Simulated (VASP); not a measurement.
These are PBEsol GGA, VASP's PBE PAW potentials (set 64) (plane waves; VASP) values and carry that method's errors.

A VASP calculation is set up with these files.

POSCAR:
```
NaTaO3
1.0
  4.0386610000   0.0000000000   0.0000000000
  0.0000000000   4.0386610000   0.0000000000
  0.0000000000   0.0000000000   4.0386610000
Na Ta O
1 1 3
Direct
  0.0000000000   0.0000000000   0.0000000000
  0.5000000000   0.5000000000   0.5000000000
  0.5000000000   0.0000000000   0.5000000000
  0.0000000000   0.5000000000   0.5000000000
  0.5000000000   0.5000000000   0.0000000000
```

### INCAR
```
ALGO=Normal
EDIFF=1E-6
ENCUT=400
GGA=PS
ISIF=2
ISMEAR=0
LASPH=T
LCHARG=F
LMAXMIX=6
LREAL=F
LWAVE=F
NELM=100
PREC=Accurate
SIGMA=0.01
SYSTEM=NaTaO3
```

### KPOINTS
```
Automatic mesh
0
Gamma
5 5 5
```

POTCAR, in this order: Na_pv Ta_pv O (PBE.64 set). Program: vasp_std.

The resulting files:

File OSZICAR:
```
       N       E                     dE             d eps       ncg     rms          rms(c)
DAV:   1     0.314660504813E+03    0.31466E+03   -0.17425E+04   472   0.147E+03
DAV:   2    -0.223956765016E+02   -0.33706E+03   -0.32799E+03   514   0.429E+02
DAV:   3    -0.498764283917E+02   -0.27481E+02   -0.27357E+02   542   0.122E+02
DAV:   4    -0.504048166830E+02   -0.52839E+00   -0.52638E+00   500   0.194E+01
DAV:   5    -0.504177438999E+02   -0.12927E-01   -0.12926E-01   534   0.278E+00    0.328E+01
DAV:   6    -0.431060600363E+02    0.73117E+01   -0.37121E+01   540   0.449E+01    0.130E+01
DAV:   7    -0.428870541757E+02    0.21901E+00   -0.19665E+00   482   0.100E+01    0.812E+00
DAV:   8    -0.428114127726E+02    0.75641E-01   -0.30743E-01   536   0.511E+00    0.955E-01
DAV:   9    -0.428054394181E+02    0.59734E-02   -0.13229E-02   488   0.104E+00    0.282E-01
DAV:  10    -0.428031477288E+02    0.22917E-02   -0.15513E-02   540   0.929E-01    0.777E-02
DAV:  11    -0.428030915650E+02    0.56164E-04   -0.72135E-04   494   0.204E-01    0.256E-02
DAV:  12    -0.428031017143E+02   -0.10149E-04   -0.57658E-05   496   0.798E-02    0.813E-03
DAV:  13    -0.428031007646E+02    0.94966E-06   -0.68508E-06   536   0.251E-02
   1 F= -.42803101E+02 E0= -.42803101E+02  d E =-.714271E-65
```

File OUTCAR:
```
------------------------ aborting loop because EDIFF is reached ----------------------------------------
  FORCE on cell =-STRESS in cart. coord.  units (eV):
  Direction    XX          YY          ZZ          XY          YZ          ZX
  --------------------------------------------------------------------------------------
  Total       -6.8782477     -6.8782477     -6.8782477     -0.0000000      0.0000000     -0.0000000
  in kB     -167.2923920   -167.2923920   -167.2923920     -0.0000000      0.0000000     -0.0000000
  external PRESSURE =    -167.2923920 kB  Pullay stress =       0.0000000 kB
  volume of cell :       65.87
      direct lattice vectors                 reciprocal lattice vectors
     4.038661000  0.000000000  0.000000000     0.247606818  0.000000000  0.000000000
     0.000000000  4.038661000  0.000000000     0.000000000  0.247606818  0.000000000
     0.000000000  0.000000000  4.038661000     0.000000000  0.000000000  0.247606818
 POSITION                                       TOTAL-FORCE (eV/Angst)
 -----------------------------------------------------------------------------------
      0.00000      0.00000      0.00000         0.000000      0.000000      0.000000
      2.01933      2.01933      2.01933         0.000000      0.000000      0.000000
      2.01933      0.00000      2.01933         0.000000      0.000000      0.000000
      0.00000      2.01933      2.01933         0.000000      0.000000      0.000000
      2.01933      2.01933      0.00000         0.000000      0.000000      0.000000
 -----------------------------------------------------------------------------------
    total drift:                                0.000000      0.000000      0.000000
  FREE ENERGIE OF THE ION-ELECTRON SYSTEM (eV)
  ---------------------------------------------------
  free  energy   TOTEN  =       -42.8031007646 eV

  energy  without entropy=      -42.8031007646  energy(sigma->0) =      -42.80310076
```
(Selected blocks of OUTCAR.)

At this cut-off the stress carries a Pulay error, which pulls relaxed volumes low.

The structure comes from a computed database's NaTaO3 entry (Pm-3m); how it stands against other phases isn't given here. The cell was not relaxed at this level. The run is one of a series of settings (KPOINTS 5×5×5 Γ-centred mesh against the base run), some of them coarse on purpose.
